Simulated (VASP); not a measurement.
# CS2 in VASP: notebook

Runs on CS2. Level: PBE. Tasks: single point.

All numbers are computed with VASP 6.6.1; they aren't measurements. Logs are shortened: lines on timing, memory, paths and dates and some standing lists are left out, and cuts for length are marked.

## 1. The structure

The cell holds a slab with vacuum, 3 atoms: a = 3.292 Å, b = 3.292 Å, c = 10.569 Å, α = 85.50°, β = 85.50°, γ = 60.59°.

The cell was built by a generator and needn't be a form met in nature.

## 2. Single point, PBE

The input, INCAR:

```
  PREC = Accurate
  ENCUT = 520
  EDIFF = 1E-6
  ISMEAR = -1
  SIGMA = 0.1
  LREAL = False
  LASPH = True
  NELM = 60
  ALGO = Normal
  ISIF = 2
  LWAVE = False
  LCHARG = False
  GGA = PE
  NBANDS = 15
```

The input, KPOINTS:

```
regular mesh
0
Gamma
  6 6 2
```

The input, POSCAR:

```
CS2
1.0
    2.8424310000      1.6607760000      0.0000000000
    2.8424310000     -1.6607760000      0.0000000000
    0.9612170000      0.0000000000    -10.5253200000
S C
2 1
Direct
    0.3142000000      0.3142000000      0.1240000000
    0.6858000000      0.6858000000      0.8760000000
    0.0000000000      0.0000000000      0.0000000000
```

Potentials or basis: VASP PAW PBE potentials, release 64 (S, C).

Launch:

```
$ cat potpaw_PBE.64/S/POTCAR potpaw_PBE.64/C/POTCAR > POTCAR
$ mpirun -np 1 vasp_std > vasp.out
```

OUTCAR:

```text
PREC = Accurate
   ENCUT = 520
   EDIFF = 1E-6
   ISMEAR = -1
   LREAL = False
   LASPH = True
   NELM = 60
   ISIF = 2
   GGA = PE

 ion  position               nearest neighbor table
   1  0.314  0.314  0.124-   3 2.31   3 2.31   3 2.31
   2  0.686  0.686  0.876-   3 2.31   3 2.31   3 2.31
   3  0.000  0.000  0.000-   1 2.31   2 2.31   2 2.31   2 2.31   1 2.31   1 2.31

  LATTYP: Found a base centered monoclinic cell.
 ALAT       =     5.6848620000
 B/A-ratio  =     0.5842801461
 C/A-ratio  =     1.8591691545
 COS(beta)  =    -0.0909457924

  Lattice vectors:

 A1 = (  -2.8424310000,  -1.6607760000,   0.0000000000)
 A2 = (  -2.8424310000,   1.6607760000,   0.0000000000)
 A3 = (   0.9612170000,   0.0000000000, -10.5253200000)

Analysis of symmetry for initial positions (statically):
=====================================================================
 Subroutine PRICEL returns:
 Original cell was already a primitive cell.

 Routine SETGRP: Setting up the symmetry group for a
 base centered monoclinic supercell.

 Subroutine GETGRP returns: Found  4 space group operations
 (whereof  4 operations were pure point group operations)
 out of a pool of  4 trial point group operations.

The static configuration has the point symmetry C_2h.

Analysis of symmetry for dynamics (positions and initial velocities):
=====================================================================
 Subroutine PRICEL returns:
 Original cell was already a primitive cell.

 Routine SETGRP: Setting up the symmetry group for a
 base centered monoclinic supercell.

 Subroutine GETGRP returns: Found  4 space group operations
 (whereof  4 operations were pure point group operations)
 out of a pool of  4 trial point group operations.

The dynamic configuration has the point symmetry C_2h.

 Subroutine INISYM returns: Found  4 space group operations
 (whereof  4 operations are pure point group operations),
 and found     1 'primitive' translations

----------------------------------------------------------------------------------------

                                     Primitive cell

  volume of cell :      99.3725

  direct lattice vectors                    reciprocal lattice vectors
     2.842431000  1.660776000  0.000000000     0.175905765  0.301064081  0.016064463
     2.842431000 -1.660776000  0.000000000     0.175905765 -0.301064081  0.016064463
     0.961217000  0.000000000-10.525320000     0.000000000  0.000000000 -0.095008988

  length of vectors
     3.292049652  3.292049652 10.569120078     0.349056566  0.349056566  0.095008988

  position of ions in fractional coordinates (direct lattice)
     0.314200000  0.314200000  0.124000000
     0.685800000  0.685800000  0.876000000
     0.000000000  0.000000000  0.000000000

  ion indices of the primitive-cell ions
   primitive index   ion index
                 1           1
                 2           2
                 3           3

----------------------------------------------------------------------------------------

 KPOINTS: regular mesh

Automatic generation of k-mesh.
 Grid dimensions read from file:
 generate k-points for:    6    6    2

 Generating k-lattice:

  Cartesian coordinates                     Fractional coordinates (reciprocal lattice)
     0.029317628  0.050177347  0.002677410     0.166666667  0.000000000 -0.000000000
     0.029317628 -0.050177347  0.002677410     0.000000000  0.166666667 -0.000000000
     0.000000000  0.000000000 -0.047504494     0.000000000  0.000000000  0.500000000

  Length of vectors
     0.058176094  0.058176094  0.047504494

  Shift w.r.t. Gamma in fractional coordinates (k-lattice)
     0.000000000  0.000000000  0.000000000

 Subroutine IBZKPT returns following result:
 ===========================================

 Found     26 irreducible k-points:

 Following reciprocal coordinates:
            Coordinates               Weight
  0.000000  0.000000  0.000000      1.000000
  0.166667 -0.000000  0.000000      4.000000
  0.333333  0.000000  0.000000      4.000000
  0.500000  0.000000  0.000000      2.000000
  0.166667  0.166667  0.000000      2.000000
  0.333333  0.166667  0.000000      4.000000
[... 16 lines left out ...]
  0.333333  0.333333  0.500000      2.000000
  0.500000  0.333333  0.500000      4.000000
 [... further k-points ...]
   k-points           NKPTS =     26   k-points in BZ     NKDIM =     26   number of bands    NBANDS=     15
   number of dos      NEDOS =    301   number of ions     NIONS =      3
   total plane-waves  NPLWV =  46080
   dimension x,y,z NGX =    24 NGY =   24 NGZ =   80
   dimension x,y,z NGXF=    48 NGYF=   48 NGZF=  160
   ions per type =               2   1
   NGX,Y,Z   is equivalent  to a cutoff of  12.12, 12.12, 12.58 a.u.
   NGXF,Y,Z  is equivalent  to a cutoff of  24.24, 24.24, 25.17 a.u.
 SYSTEM =  unknown system
   PREC   = accura    normal or accurate (medium, high low for compatibility)
   ISTART =      0    job   : 0-new  1-cont  2-samecut
   ICHARG =      2    charge: 1-file 2-atom 10-const
   ISPIN  =      1    spin polarized calculation?
   LNONCOLLINEAR =      F non collinear calculations
   LSORBIT =      F    spin-orbit coupling
   LASPH  =      T    aspherical Exc in radial PAW
   ENCUT  =  520.0 eV  38.22 Ry    6.18 a.u.   6.12  6.12 19.65*2*pi/ulx,y,z
   NELM   =     60;   NELMIN=  2; NELMDL= -5     # of ELM steps
   EDIFF  = 0.1E-05   stopping-criterion for ELM
   LREAL  =      F    real-space projection
   EDIFFG = 0.1E-04   stopping-criterion for IOM
   NSW    =      0    number of steps for IOM
   IBRION =     -1    ionic relax: 0-MD 1-quasi-New 2-CG
   NFREE  =      0    steps in history (QN), initial steepest desc. (CG)
   ISIF   =      2    stress and relaxation
   ISYM   =      2    0-nonsym 1-usesym 2-fastsym
   POTIM  = 0.5000    time-step for ionic-motion
   TEBEG  =    0.0;   TEEND  =   0.0 temperature during run
   PSTRESS=    0.0 pullay stress
   NELECT =      16.0000    total number of electrons
   NUPDOWN=      -1.0000    fix difference up-down
   EMIN   =  10.00;   EMAX   =-10.00  energy-range for DOS
   EFERMI =   0.00;   METHOD = LEGACY
   ISMEAR =    -1;   SIGMA  =   0.10  broadening in eV -4-tet -1-fermi 0-gaus
   EFERMI_NEDOS =   21; number of points for ismear=-14 and -15
   IALGO  =     38    algorithm
   IMIX   =      4    mixing-type and parameters
     AMIX     =   0.40;   BMIX     =  1.00
     AMIX_MAG =   1.60;   BMIX_MAG =  1.00
  volume/ion in A,a.u.               =      33.12       223.53
  Fermi-wavevector in a.u.,A,eV,Ry     =   0.890621  1.683029 10.792209  0.793205
  Thomas-Fermi vector in A             =   2.012335
   LORBIT       =      0    0 simple, 1 ext, 2 COOP (PROOUT), +10 PAW based schemes
   GGA     = PE    functional components
   LHFCALC =     F    Hartree Fock is set to
   AEXX    =    0.0000 exact exchange contribution
   IVDW    =     0    specifies the selected vdW correction
   LEPSILON=     F    determine dielectric tensor
   LRPA    =     F    only Hartree local field effects (RPA)
 non-spin polarized calculation
  energy-cutoff  :      520.00
  volume of cell :       99.37
 maximum number of plane-waves:      2700
   NGX = 13   NGY = 13   NGZ = 39

 number of electron      15.9999998 magnetization

 Free energy of the ion-electron system (eV)
  ---------------------------------------------------
  ext. energy  EPLUGINS =         0.00000000
  ---------------------------------------------------
  free energy    TOTEN  =       -12.00435779 eV

  energy without entropy =      -11.93557881  energy(sigma->0) =      -11.96996830

 E-fermi :  -0.8992     XC(G=0):  -6.0523

 val. band max:       -0.9262723844   @ k =   0.3333   0.0000   0.0000
 cond. band min:      -0.8520017012   @ k =   0.0000   0.0000   0.0000
 fundamental gap:      0.0742706831
 Fermi energy:        -0.8992082444

 k-point     1 :       0.0000    0.0000    0.0000
  band No.  band energies     occupation
      1     -16.0884      2.00000
      2     -13.5547      2.00000
      3      -8.0016      2.00000
      4      -2.5781      2.00000
      5      -2.4170      2.00000
      6      -2.2842      2.00000
      7      -0.8520      0.76826
      8      -0.8519      0.76770
      9      -0.7401      0.33859
     10       1.3947      0.00000
     11       1.7867      0.00000
     12       1.7912      0.00000
     13       4.3114      0.00000
     14       6.1905      0.00000
     15       8.9967      0.00000

 k-point     2 :       0.1667   -0.0000    0.0000
  band No.  band energies     occupation
      1     -15.7055      2.00000
      2     -13.2909      2.00000
      3      -8.1946      2.00000
      4      -4.2455      2.00000
      5      -3.0317      2.00000
      6      -2.7685      2.00000
      7      -2.0641      1.99998
      8      -0.6791      0.19935
      9       0.1520      0.00005
     10       1.5375      0.00000
     11       2.1007      0.00000
     12       2.6183      0.00000
     13       4.8547      0.00000
     14       6.2915      0.00000
     15       8.2490      0.00000
[... 365 lines left out ...]
      3      -9.3051      2.00000
      4      -5.7667      2.00000
      5      -4.0202      2.00000
      6      -3.9298      2.00000
      7      -1.8379      1.99983
      8      -1.2004      1.90619
      9      -1.0280      1.56762
     10       2.1278      0.00000
     11       2.6339      0.00000
     12       3.0778      0.00000
     13       5.9397      0.00000
     14       6.9122      0.00000
     15       7.9368      0.00000

 k-point    24 :       0.5000    0.3333    0.5000
  band No.  band energies     occupation
      1     -13.6174      2.00000
      2     -12.5618      2.00000
      3     -10.2232      2.00000
      4      -6.1778      2.00000
      5      -5.0546      2.00000
      6      -4.1771      2.00000
      7      -2.3033      2.00000
      8      -1.4564      1.99243
      9      -0.5835      0.08160
     10       2.1288      0.00000
     11       2.6896      0.00000
     12       3.5353      0.00000
     13       6.9173      0.00000
     14       7.6594      0.00000
     15       8.7564      0.00000

 [... further k-points ...]

------------------------ aborting loop because EDIFF is reached ----------------------------------------

  FORCE on cell =-STRESS in cart. coord.  units (eV):
  Direction    XX          YY          ZZ          XY          YZ          ZX
  --------------------------------------------------------------------------------------
  -------------------------------------------------------------------------------------
  Total       -7.4925713     -7.4514430     -2.2344213      0.0000000      0.0000000      0.0778377
  in kB     -120.8022909   -120.1391821    -36.0254451      0.0000000      0.0000000      1.2549724
  external PRESSURE =     -92.3223060 kB  Pullay stress =       0.0000000 kB

 VOLUME and BASIS-vectors are now :
 -----------------------------------------------------------------------------
  energy-cutoff  :      520.00
  volume of cell :       99.37
      direct lattice vectors                 reciprocal lattice vectors
     2.842431000  1.660776000  0.000000000     0.175905765  0.301064081  0.016064463
     2.842431000 -1.660776000  0.000000000     0.175905765 -0.301064081  0.016064463
     0.961217000  0.000000000-10.525320000     0.000000000  0.000000000 -0.095008988

 POSITION                                       TOTAL-FORCE (eV/Angst)
 -----------------------------------------------------------------------------------
      1.90537      0.00000     -1.30514        -0.029726     -0.000000      0.851229
      4.74070      0.00000     -9.22018         0.029726     -0.000000     -0.851229
      0.00000      0.00000      0.00000         0.000000      0.000000      0.000000
 -----------------------------------------------------------------------------------
    total drift:                                0.000000     -0.000000      0.000000

  FREE ENERGIE OF THE ION-ELECTRON SYSTEM (eV)
  ---------------------------------------------------
  free  energy   TOTEN  =       -12.0043577871 eV

  energy  without entropy=      -11.9355788050  energy(sigma->0) =      -11.96996830
```

Wall time 18 s (1 thread of Intel Xeon Platinum 8488C (Sapphire Rapids), shared host); peak memory 0.2 GiB.

Results:

```yaml
Free_energy: -12.0044 eV
Largest_force: 0.852 eV/Å
Band_gap_on_the_k_mesh: none (metal or under the smearing width)
```

Forces on the atoms (eV/Å):
```
S   -0.030  0.000  0.851
S    0.030  0.000 -0.851
C    0.000  0.000  0.000
```

Levels at points of the mesh, in eV from the Fermi level:
```csv
k point,band 4,band 5,band 6,band 7,band 8,band 9,band 10,band 11,band 12,band 13
"(0.00, 0.00, 0.00)",-1.68,-1.52,-1.38,0.05,0.05,0.16,2.29,2.69,2.69,5.21
"(0.50, 0.00, 0.00)",-5.62,-3.32,-3.04,-1.17,-0.54,-0.20,2.67,3.73,4.48,6.90
"(0.50, 0.50, 0.00)",-5.63,-3.45,-2.97,-1.22,-0.61,-0.31,2.58,3.70,4.44,6.90
"(0.00, 0.00, 0.50)",-1.68,-1.52,-1.39,0.05,0.05,0.16,2.28,2.69,2.69,5.38
"(0.50, 0.00, 0.50)",-5.62,-3.32,-3.04,-1.17,-0.54,-0.20,2.67,3.73,4.47,6.88
"(0.50, 0.50, 0.50)",-5.63,-3.45,-2.97,-1.22,-0.62,-0.31,2.58,3.70,4.44,6.93
```

Caveat: the k mesh is coarse (spacing up to 0.37 Å⁻¹), so the values aren't converged.

## 3. Single point, PBE

The input, INCAR:

```
SYSTEM = CS2
ALGO = Normal ; EDIFF = 1E-7
ENCUT = 520 ; GGA = PE
ISIF = 2 ; ISMEAR = -1
LASPH = .TRUE. ; LCHARG = .TRUE.
LELF = .TRUE. ; LREAL = .FALSE.
LVHAR = .TRUE. ; LWAVE = .FALSE.
NBANDS = 15 ; NELM = 100
PREC = Accurate ; SIGMA = 0.1
```

The input, KPOINTS:

```
k-points
0
G
  6 6 2
  0 0 0
```

POSCAR is that of step 2.

Potentials or basis: VASP PAW PBE potentials, release 64 (S, C).

Launch:

```
$ cat potpaw_PBE.64/S/POTCAR potpaw_PBE.64/C/POTCAR > POTCAR
$ mpirun -np 1 vasp_std > vasp.out
```

Wall time 18 s (1 thread of Intel Xeon Platinum 8488C (Sapphire Rapids), shared host); peak memory 0.2 GiB.

Results (log left out):

- Free energy: -12.0044 eV
- Largest force: 0.852 eV/Å
- Band gap on the k mesh: none (metal or under the smearing width)

Forces on the atoms (eV/Å):
```
S   -0.030  0.000  0.851
S    0.030  0.000 -0.851
C    0.000  0.000  0.000
```

Levels at points of the mesh, in eV from the Fermi level:
| k point | band 5 | band 6 | band 7 | band 8 | band 9 | band 10 | band 11 | band 12 |
| --- | --- | --- | --- | --- | --- | --- | --- | --- |
| (0.00, 0.00, 0.00) | -1.52 | -1.38 | 0.05 | 0.05 | 0.16 | 2.29 | 2.69 | 2.69 |
| (0.50, 0.00, 0.00) | -3.32 | -3.04 | -1.17 | -0.54 | -0.20 | 2.67 | 3.73 | 4.48 |
| (0.50, 0.50, 0.00) | -3.45 | -2.97 | -1.22 | -0.61 | -0.31 | 2.58 | 3.70 | 4.44 |
| (0.00, 0.00, 0.50) | -1.52 | -1.38 | 0.05 | 0.05 | 0.16 | 2.28 | 2.69 | 2.69 |
| (0.50, 0.00, 0.50) | -3.32 | -3.04 | -1.17 | -0.54 | -0.20 | 2.67 | 3.73 | 4.47 |
| (0.50, 0.50, 0.50) | -3.45 | -2.97 | -1.22 | -0.62 | -0.31 | 2.58 | 3.70 | 4.44 |

Caveat: the k mesh is coarse (spacing up to 0.37 Å⁻¹), so the values aren't converged.
